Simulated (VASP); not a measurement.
```
CELL_PARAMETERS angstrom
      0.00000     2.10500     2.10500
      2.10500     0.00000     2.10500
      2.10500     2.10500     0.00000
ATOMIC_POSITIONS crystal
  Mg 0.00000 0.00000 0.00000
  O  0.50000 0.50000 0.50000
```

The base run (VASP): PBE GGA, plane waves, VASP's PBE PAW potentials (set 64). Numerical set-up: 520 eV cut-off, 10×10×10 Γ-centred mesh, Gaussian smearing of 0.050 eV, potentials Mg O.

The charge-density mixing is varied through three tags, which the base run leaves at their defaults; ΔE counts from the base run. The base run took about 6 core-seconds. Times come from single runs on busy shared machines, so they are rough: good to a factor of about 2.

| setting | cost over the base run | electronic steps | ΔE (meV/atom) |
|---|---|---|---|
| AMIX = 0.6, BMIX = 0.0001, IMIX = 4 | about 1/2 | 11 | 0.0 |
| AMIX = 0.1, BMIX = 0.0001, IMIX = 4 | within a factor of 2 | 13 | 0.0 |
| base run | reference | 11 | 0.0 |
| AMIX = 0.2, BMIX = 0.0001, IMIX = 1 | within a factor of 2 | 31 | 0.0 |
| AMIX = 0.05, BMIX = 0.0001, IMIX = 1 | within a factor of 2 | 43 | 0.2 |
| AMIX = 0.05, BMIX = 1.0, IMIX = 1 | within a factor of 2 | 54 | 0.1 |

The step counts are the better guide to cost here: the run with AMIX = 0.6 takes as many steps as the base run, so its shorter time is timing noise. Mixing doesn't change the self-consistent energy. The shifts of 0.1 and 0.2 meV/atom at AMIX = 0.05 show that these slowly mixed runs stopped slightly short of self-consistency.

Left out are runs that failed, have no time on record or changed the cell.

The compound is MgO in the rock salt structure. The cell was not relaxed at this level.
